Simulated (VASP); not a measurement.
All values below come from PBE GGA, VASP's PBE PAW potentials (set 64) (plane waves; VASP).

A VASP calculation is set up with these files.

### POSCAR
```
MnSb
1
    2.0442307754    -3.5407116453     0.0000000000
    2.0442307754     3.5407116453     0.0000000000
    0.0000000000     0.0000000000     5.6039584709
Mn Sb
2 2
Direct
  0.0000000000   0.0000000000   0.5000000000
  0.0000000000   0.0000000000   0.0000000000
  0.3333330000   0.6666670000   0.2500000000
  0.6666670000   0.3333330000   0.7500000000
```

KPOINTS:
```
Automatic mesh
0
Gamma
9 9 6
0 0 0
```

INCAR:
```
! general
SYSTEM   =  MnSb
PREC     =  Accurate
ENCUT    =  520
LREAL    =  .FALSE.
LASPH    =  .TRUE.

! electronic loop
EDIFF    =  1E-7
NELM     =  100
ALGO     =  Normal
LMAXMIX  =  4

! smearing
ISMEAR   =  1
SIGMA    =  0.1

! functional
GGA      =  PE

! spin
ISPIN    =  2
MAGMOM   =  3.2 3.2 -0.1 -0.1

! ions
IBRION   =  2
NSW      =  30
ISIF     =  4
EDIFFG   =  -0.01

! output
LWAVE    =  .FALSE.
LCHARG   =  .FALSE.
LORBIT   =  10
```

POTCAR, in this order: Mn_pv Sb (PBE.64 set). Program: vasp_std.

The resulting files:

### OSZICAR
```
       N       E                     dE             d eps       ncg     rms          rms(c)
DAV:   1     0.307204636373E+03    0.30720E+03   -0.19193E+04  5496   0.144E+03
DAV:   2    -0.107906954123E+02   -0.31800E+03   -0.30768E+03  4946   0.391E+02
DAV:   3    -0.277849520667E+02   -0.16994E+02   -0.16427E+02  5912   0.963E+01
DAV:   4    -0.281830201811E+02   -0.39807E+00   -0.39507E+00  5254   0.139E+01
DAV:   5    -0.281908286414E+02   -0.78085E-02   -0.78059E-02  5733   0.236E+00    0.148E+01
DAV:   6    -0.296821658508E+02   -0.14913E+01   -0.35768E+01  5163   0.581E+01    0.200E+01
DAV:   7    -0.262741057934E+02    0.34081E+01   -0.13971E+01  5027   0.406E+01    0.622E+00
DAV:   8    -0.263846116300E+02   -0.11051E+00   -0.78007E-01  5020   0.484E+00    0.292E+00
DAV:   9    -0.263730868343E+02    0.11525E-01   -0.20287E-01  5157   0.375E+00    0.130E+00
DAV:  10    -0.263764506365E+02   -0.33638E-02   -0.17323E-02  5124   0.973E-01    0.797E-01
DAV:  11    -0.263776790912E+02   -0.12285E-02   -0.20857E-03  5510   0.402E-01    0.415E-01
DAV:  12    -0.263780273902E+02   -0.34830E-03   -0.12837E-03  5488   0.312E-01    0.168E-01
DAV:  13    -0.263780202647E+02    0.71254E-05   -0.16867E-04  5273   0.923E-02    0.114E-01
DAV:  14    -0.263780400635E+02   -0.19799E-04   -0.14797E-04  5333   0.103E-01    0.361E-02
DAV:  15    -0.263780408232E+02   -0.75963E-06   -0.64622E-06  4921   0.192E-02    0.149E-02
DAV:  16    -0.263780401768E+02    0.64636E-06   -0.11740E-06  5416   0.844E-03    0.161E-03
DAV:  17    -0.263780399683E+02    0.20851E-06   -0.12011E-07  3102   0.249E-03    0.181E-03
DAV:  18    -0.263780399586E+02    0.96798E-08   -0.21965E-08  2449   0.118E-03
   1 F= -.26378040E+02 E0= -.26378240E+02  d E =-.263780E+02  mag=     6.3465
       N       E                     dE             d eps       ncg     rms          rms(c)
DAV:   1    -0.263787210177E+02   -0.68105E-03   -0.18338E-02  4903   0.104E+00    0.175E-01
DAV:   2    -0.263783016972E+02    0.41932E-03   -0.83329E-04  5493   0.287E-01    0.101E-01
DAV:   3    -0.263782286309E+02    0.73066E-04   -0.44040E-04  5273   0.232E-01    0.854E-02
DAV:   4    -0.263781691169E+02    0.59514E-04   -0.15800E-04  5380   0.119E-01    0.219E-02
DAV:   5    -0.263781680649E+02    0.10520E-05   -0.99425E-06  4981   0.226E-02    0.850E-03
DAV:   6    -0.263781688128E+02   -0.74791E-06   -0.81942E-07  5327   0.733E-03    0.436E-03
DAV:   7    -0.263781697369E+02   -0.92407E-06   -0.24535E-07  4044   0.472E-03    0.178E-03
DAV:   8    -0.263781698905E+02   -0.15367E-06   -0.21107E-08  2429   0.142E-03    0.457E-04
DAV:   9    -0.263781698708E+02    0.19752E-07   -0.55916E-09  2418   0.676E-04
   2 F= -.26378170E+02 E0= -.26378376E+02  d E =-.129912E-03  mag=     6.3464
       N       E                     dE             d eps       ncg     rms          rms(c)
DAV:   1    -0.263787549171E+02   -0.58503E-03   -0.18025E-02  4895   0.104E+00    0.173E-01
DAV:   2    -0.263783430386E+02    0.41188E-03   -0.82072E-04  5490   0.284E-01    0.101E-01
DAV:   3    -0.263782713538E+02    0.71685E-04   -0.43338E-04  5271   0.231E-01    0.848E-02
DAV:   4    -0.263782125608E+02    0.58793E-04   -0.15600E-04  5378   0.118E-01    0.218E-02
DAV:   5    -0.263782115096E+02    0.10511E-05   -0.98211E-06  4972   0.225E-02    0.842E-03
DAV:   6    -0.263782122535E+02   -0.74388E-06   -0.80159E-07  5324   0.725E-03    0.433E-03
DAV:   7    -0.263782131672E+02   -0.91367E-06   -0.24038E-07  4013   0.467E-03    0.177E-03
DAV:   8    -0.263782133197E+02   -0.15251E-06   -0.20909E-08  2421   0.141E-03    0.450E-04
DAV:   9    -0.263782133017E+02    0.18029E-07   -0.54825E-09  2409   0.669E-04
   3 F= -.26378213E+02 E0= -.26378427E+02  d E =-.173343E-03  mag=     6.3465
```

### OUTCAR
```
------------------------ aborting loop because EDIFF is reached ----------------------------------------
  FORCE on cell =-STRESS in cart. coord.  units (eV):
  Direction    XX          YY          ZZ          XY          YZ          ZX
  --------------------------------------------------------------------------------------
  Total        0.0185010      0.0185010      0.0183095      0.0000000     -0.0000000      0.0000000
  in kB        0.3653923      0.3653923      0.3616117      0.0000000     -0.0000000      0.0000000
  external PRESSURE =       0.3641321 kB  Pullay stress =       0.0000000 kB
  volume of cell :       81.12
      direct lattice vectors                 reciprocal lattice vectors
     2.046632904 -3.544872254 -0.000000000     0.244303704 -0.141048806 -0.000000000
     2.046632904  3.544872254  0.000000000     0.244303704  0.141048806 -0.000000000
     0.000000000  0.000000000  5.590811484     0.000000000 -0.000000000  0.178864911
 POSITION                                       TOTAL-FORCE (eV/Angst)
 -----------------------------------------------------------------------------------
      0.00000      0.00000      2.79541         0.000000     -0.000000     -0.000000
      0.00000     -0.00000     -0.00000         0.000000     -0.000000     -0.000000
      2.04663      1.18163      1.39770         0.000000      0.000000      0.000000
      2.04663     -1.18163      4.19311        -0.000000     -0.000000      0.000000
 -----------------------------------------------------------------------------------
    total drift:                               -0.000000      0.000000      0.000000
  FREE ENERGIE OF THE ION-ELECTRON SYSTEM (eV)
  ---------------------------------------------------
  free  energy   TOTEN  =       -26.3782133017 eV

  energy  without entropy=      -26.3788553215  energy(sigma->0) =      -26.37842731

 total charge

# of ion       s       p       d       tot
------------------------------------------
    1        0.285   6.232   5.074  11.591
    2        0.285   6.232   5.074  11.591
    3        1.134   1.286   0.049   2.469
    4        1.134   1.286   0.049   2.469
--------------------------------------------------
tot          2.838  15.036  10.246  28.120

 magnetization (x)

# of ion       s       p       d       tot
------------------------------------------
    1        0.034   0.027   3.156   3.217
    2        0.034   0.027   3.156   3.217
    3        0.006  -0.135   0.006  -0.123
    4        0.006  -0.135   0.006  -0.123
--------------------------------------------------
tot          0.080  -0.216   6.324   6.188

 reached required accuracy - stopping structural energy minimisation
```
(Selected blocks of OUTCAR.)

### CONTCAR
```
MnSb
   1.00000000000000
     2.0466329036424975   -3.5448722538184789   -0.0000000000000000
     2.0466329036424975    3.5448722538184789    0.0000000000000000
     0.0000000000000000    0.0000000000000000    5.5908114844624510
  Mn              Sb
     2     2
Direct
     0.0000000000000000    0.0000000000000000    0.5000000000000000
     0.0000000000000000    0.0000000000000000    0.0000000000000000
     0.3333330000000032    0.6666669999999968    0.2500000000000000
     0.6666669999999968    0.3333330000000032    0.7500000000000000
```

The compound is MnSb in the NiAs type structure. This run relaxes it. Symmetry was kept, so distortions that lower it aren't found.
